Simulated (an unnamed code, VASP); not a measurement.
# ReRh in two plane-wave programs

Wanted: the spread between two codes on one cell, functional and k mesh. The cell is generated by rule, not measured, and may not be a known phase. The cell is taken from a series of runs on this material, whose earlier steps may have relaxed, scaled, displaced or heated it; both programs get it as it stands.

Method: plane waves, with VASP 6.6.1 beside it; PBE, in the unnamed code.

The structure was built from a prototype and need not be the compound's stable phase.

## (1) Starting point

Symmetry: Pm-3m, No. 221, cubic system. Conventional cell: a = 3.093 Å, b = 3.093 Å, c = 3.093 Å, α = 90.00°, β = 90.00°, γ = 90.00°. Nearest to Re lie 8 Rh at 2.68 Å. Nearest to Rh lie 8 Re at 2.68 Å. Farther neighbours are not listed.

## (2) VASP: relaxation of cell and atoms, PBE

The relaxed volume is the usual yardstick between codes: in a stiff, nearly cubic crystal its relative difference is about their pressure difference at one cell divided by the bulk modulus.

Lines of VASP's logs that name or quote its potential files are left out.

Contents of INCAR:

```
PREC = Accurate ; ENCUT = 600
EDIFF = 1E-7 ; ISMEAR = 0
SIGMA = 0.1 ; LREAL = F
LASPH = T ; NELM = 80
ALGO = Fast ; ISIF = 3
LWAVE = F ; LCHARG = F
GGA = PE ; IBRION = 2
NSW = 100 ; EDIFFG = -0.003
```

Contents of POSCAR:

```
ReRh
1.0
    3.0931822552      0.0000000000      0.0000000000
    0.0000000000      3.0931822552      0.0000000000
    0.0000000000      0.0000000000      3.0931822552
Re Rh
1 1
Direct
    0.0000000000      0.0000000000      0.0000000000
    0.5000000000      0.5000000000      0.5000000000
```

Contents of KPOINTS:

```
regular mesh
0
Gamma
  10 10 10
```

Potentials, in the order of the species: Re and Rh_pv (PBE family, release 64).

Started as:

```sh
$ mpirun -np 1 vasp_std > vasp.out
```

Numbers of over 12 decimals in the logs are rounded to 6 here.

The program printed:

```text
[banner, memory and clock lines left out]
POSCAR found type information on POSCAR ReRh
 POSCAR found :  2 types and       2 ions
 LDA part: xc-table for (Slater+PW92), standard interpolation
 POSCAR, INCAR and KPOINTS ok, starting setup
 FFT: planning ... GRIDC
 FFT: planning ... GRID_SOFT
 FFT: planning ... GRID
 WAVECAR not read
 entering main loop
N       E                     dE             d eps       ncg     rms          rms(c)
DAV:   1     0.153658419812E+03    0.15366E+03   -0.14616E+04  2575   0.195E+03
DAV:   2    -0.170823302397E+02   -0.17074E+03   -0.16763E+03  2702   0.565E+02
DAV:   3    -0.197929634339E+02   -0.27106E+01   -0.26752E+01  2360   0.710E+01
DAV:   4    -0.198431154918E+02   -0.50152E-01   -0.50108E-01  2158   0.536E+00
DAV:   5    -0.198442564557E+02   -0.11410E-02   -0.11409E-02  2684   0.126E+00    0.270E+01
RMM:   6    -0.187098343933E+02    0.11344E+01   -0.57364E-01  1935   0.279E+01    0.913E+00
RMM:   7    -0.187878171433E+02   -0.77983E-01   -0.40767E+00  2288   0.208E+01    0.392E+00
RMM:   8    -0.186457989156E+02    0.14202E+00   -0.79010E-01  2289   0.943E+00    0.103E+00
RMM:   9    -0.186208330433E+02    0.24966E-01   -0.21465E-02  1929   0.463E+00    0.901E-01
RMM:  10    -0.186181509849E+02    0.26821E-02   -0.31830E-02  2236   0.230E+00    0.263E-01
RMM:  11    -0.186180989727E+02    0.52012E-04   -0.67436E-03  2319   0.800E-01    0.117E-01
RMM:  12    -0.186180989764E+02   -0.36771E-08   -0.13166E-03  2311   0.279E-01    0.510E-02
RMM:  13    -0.186180879812E+02    0.10995E-04   -0.26408E-04  2072   0.283E-01    0.943E-03
RMM:  14    -0.186181016492E+02   -0.13668E-04   -0.15231E-04  2285   0.894E-02    0.629E-03
RMM:  15    -0.186181033282E+02   -0.16790E-05   -0.19413E-05  1913   0.272E-02    0.552E-03
RMM:  16    -0.186181038671E+02   -0.53885E-06   -0.86779E-06  1405   0.250E-02    0.468E-03
RMM:  17    -0.186181038073E+02    0.59826E-07   -0.17091E-06  1465   0.255E-02    0.475E-03
RMM:  18    -0.186181039768E+02   -0.16951E-06   -0.10302E-06  1243   0.264E-02    0.762E-03
RMM:  19    -0.186181039402E+02    0.36566E-07   -0.38992E-07  1452   0.329E-02
   1 F= -.18618104E+02 E0= -.18612061E+02  d E =-.186181E+02
       N       E                     dE             d eps       ncg     rms          rms(c)
DAV:   1    -0.186484688445E+02   -0.30365E-01   -0.51315E-01  2694   0.233E+01    0.166E+00
RMM:   2    -0.186763367535E+02   -0.27868E-01   -0.26483E-01  2283   0.600E+00    0.205E+00
RMM:   3    -0.186163948779E+02    0.59942E-01   -0.55854E-02  2189   0.410E+00    0.371E-01
RMM:   4    -0.186171630474E+02   -0.76817E-03   -0.18008E-02  2253   0.117E+00    0.224E-01
RMM:   5    -0.186171701118E+02   -0.70644E-05   -0.18252E-03  2292   0.276E-01    0.133E-01
RMM:   6    -0.186171949902E+02   -0.24878E-04   -0.14702E-04  2062   0.192E-01    0.401E-02
RMM:   7    -0.186172088077E+02   -0.13818E-04   -0.10893E-04  2291   0.923E-02    0.670E-03
RMM:   8    -0.186172091427E+02   -0.33502E-06   -0.94215E-06  2073   0.333E-02    0.411E-03
RMM:   9    -0.186172091704E+02   -0.27622E-07   -0.16969E-06  1568   0.215E-02    0.127E-03
RMM:  10    -0.186172091248E+02    0.45592E-07   -0.30324E-07  1214   0.180E-02
   2 F= -.18617209E+02 E0= -.18611237E+02  d E =0.894815E-03
       N       E                     dE             d eps       ncg     rms          rms(c)
DAV:   1    -0.186358520356E+02   -0.18643E-01   -0.28469E-01  2533   0.171E+01    0.123E+00
RMM:   2    -0.186527807818E+02   -0.16929E-01   -0.14569E-01  2283   0.444E+00    0.157E+00
RMM:   3    -0.186176799041E+02    0.35101E-01   -0.30706E-02  2192   0.312E+00    0.308E-01
RMM:   4    -0.186181904547E+02   -0.51055E-03   -0.10037E-02  2268   0.812E-01    0.134E-01
RMM:   5    -0.186182060207E+02   -0.15566E-04   -0.10568E-03  2292   0.193E-01    0.809E-02
RMM:   6    -0.186182142403E+02   -0.82196E-05   -0.83021E-05  2042   0.140E-01    0.236E-02
RMM:   7    -0.186182167715E+02   -0.25311E-05   -0.56072E-05  2270   0.659E-02    0.638E-03
RMM:   8    -0.186182169131E+02   -0.14158E-06   -0.46641E-06  1798   0.285E-02    0.479E-03
RMM:   9    -0.186182171444E+02   -0.23139E-06   -0.86168E-07  1464   0.224E-02    0.696E-03
RMM:  10    -0.186182170415E+02    0.10292E-06   -0.12259E-07  1162   0.231E-02    0.487E-03
RMM:  11    -0.186182170828E+02   -0.41239E-07   -0.19231E-07  1302   0.294E-02
   3 F= -.18618217E+02 E0= -.18612192E+02  d E =-.113143E-03
[... lines that VASP prints between these steps are left out, but for these:]
 reached required accuracy - stopping structural energy minimisation
```

From OUTCAR (step 2):

```text
 ion  position               nearest neighbor table
   1  0.000  0.000  0.000-   2 2.68   2 2.68   2 2.68   2 2.68   2 2.68   2 2.68   2 2.68   2 2.68

   2  0.500  0.500  0.500-   1 2.68   1 2.68   1 2.68   1 2.68   1 2.68   1 2.68   1 2.68   1 2.68

----------------------------------------------------------------------------------------

  volume of cell :      29.5949

  direct lattice vectors                    reciprocal lattice vectors
     3.093182255  0.000000000  0.000000000     0.323291652  0.000000000  0.000000000
     0.000000000  3.093182255  0.000000000     0.000000000  0.323291652  0.000000000
     0.000000000  0.000000000  3.093182255     0.000000000  0.000000000  0.323291652

 Following reciprocal coordinates:
            Coordinates               Weight
  0.000000  0.000000  0.000000      1.000000
  0.100000  0.000000  0.000000      6.000000
  0.200000  0.000000  0.000000      6.000000
  0.300000  0.000000  0.000000      6.000000
  0.400000  0.000000  0.000000      6.000000
  0.500000  0.000000  0.000000      3.000000
  0.100000  0.100000  0.000000     12.000000
  0.200000  0.100000  0.000000     24.000000
  0.300000  0.100000  0.000000     24.000000
  0.400000  0.100000  0.000000     24.000000
  0.500000  0.100000  0.000000     12.000000
  0.200000  0.200000  0.000000     12.000000
  0.300000  0.200000  0.000000     24.000000
  0.400000  0.200000  0.000000     24.000000
  0.500000  0.200000  0.000000     12.000000
  0.300000  0.300000  0.000000     12.000000
  0.400000  0.300000  0.000000     24.000000
  0.500000  0.300000  0.000000     12.000000
  0.400000  0.400000  0.000000     12.000000
  0.500000  0.400000  0.000000     12.000000
  0.500000  0.500000  0.000000      3.000000
  0.100000  0.100000  0.100000      8.000000
  0.200000  0.100000  0.100000     24.000000
  0.300000  0.100000  0.100000     24.000000
 [... further k-points ...]
   k-points           NKPTS =     56   k-points in BZ     NKDIM =     56   number of bands    NBANDS=     15
[...]
15      12.3847      0.00000

 k-point    12 :       0.2000    0.2000    0.0000
  band No.  band energies     occupation
      1     -37.0921      2.00000
      2     -37.0843      2.00000
      3     -37.0544      2.00000
      4       2.1162      2.00000
      5       4.1816      2.00000
      6       4.6188      2.00000
      7       6.0911      2.00000
      8       6.5879      2.00000
      9       7.5472      2.00000
     10       9.1034      2.00000
     11       9.3660      1.99996
     12       9.4229      1.99910
     13       9.7653      0.12778
     14      12.1639      0.00000
     15      16.8726      0.00000

 k-point    13 :       0.3000    0.2000    0.0000
  band No.  band energies     occupation
      1     -37.1175      2.00000
      2     -37.0853      2.00000
      3     -37.0532      2.00000
      4       2.8065      2.00000
      5       4.3967      2.00000
      6       5.2487      2.00000
      7       5.9164      2.00000
      8       6.6305      2.00000
      9       7.1999      2.00000
     10       8.6307      2.00000
     11       8.9958      2.00000
     12       9.5317      1.92505
     13      10.0212      0.00000
     14      12.0198      0.00000
     15      15.1878      0.00000

 k-point    14 :       0.4000    0.2000    0.0000
  band No.  band energies     occupation
      1     -37.1403      2.00000
      2     -37.0837      2.00000
      3     -37.0521      2.00000
      4       3.4591      2.00000
      5       4.4561      2.00000
      6       5.8376      2.00000
      7       5.9343      2.00000
      8       6.6361      2.00000
      9       6.6963      2.00000
     10       8.3818      2.00000
     11       8.8170      2.00000
     12      10.0576      0.00000
     13      10.4165      0.00000
     14      11.5801      0.00000
     15      13.3899      0.00000

 [... further k-points ...]

------------------------ aborting loop because EDIFF is reached ----------------------------------------

  FORCE on cell =-STRESS in cart. coord.  units (eV):
  Direction    XX          YY          ZZ          XY          YZ          ZX
  --------------------------------------------------------------------------------------
  augment   115.88749   115.88749   115.88749     0.00000    -0.00000    -0.00000
  -------------------------------------------------------------------------------------
  Total        0.0032494      0.0032494      0.0032494     -0.0000000     -0.0000000     -0.0000000
  in kB        0.1762695      0.1762695      0.1762695     -0.0000000     -0.0000000     -0.0000000
  external PRESSURE =       0.1762695 kB  Pullay stress =       0.0000000 kB

 VOLUME and BASIS-vectors are now :
 -----------------------------------------------------------------------------
  energy-cutoff  :      600.00
  volume of cell :       29.53
      direct lattice vectors                 reciprocal lattice vectors
     3.091085170 -0.000000000 -0.000000000     0.323510982  0.000000000  0.000000000
    -0.000000000  3.091085170  0.000000000     0.000000000  0.323510982  0.000000000
    -0.000000000 -0.000000000  3.091085170     0.000000000 -0.000000000  0.323510982

 POSITION                                       TOTAL-FORCE (eV/Angst)
 -----------------------------------------------------------------------------------
      0.00000      0.00000      0.00000         0.000000      0.000000      0.000000
      1.54554      1.54554      1.54554        -0.000000     -0.000000      0.000000
 -----------------------------------------------------------------------------------
    total drift:                                0.000000      0.000000      0.000000

  FREE ENERGIE OF THE ION-ELECTRON SYSTEM (eV)
  ---------------------------------------------------
  free  energy   TOTEN  =       -18.6182170828 eV

  energy  without entropy=      -18.6061677111  energy(sigma->0) =      -18.61219240

 reached required accuracy - stopping structural energy minimisation

[... 10 further parts left out ...]
```

(Part 1 of 2 ends here.)

[Lines on the potential files, build, host, timing and source positions are cut from VASP's logs without a mark.]

[Logs are printed without paths, hosts, clocks, repeated set-up lines and the standing remarks that a program may print on its own settings, such as how far it seeks lower states.]

[Hosts, paths, dates, database ids (printed as entryN), source tags and the programs' standing remarks are cut or masked in the printed files.]

[VASP runs that did not converge can be left out without a line of their own.]
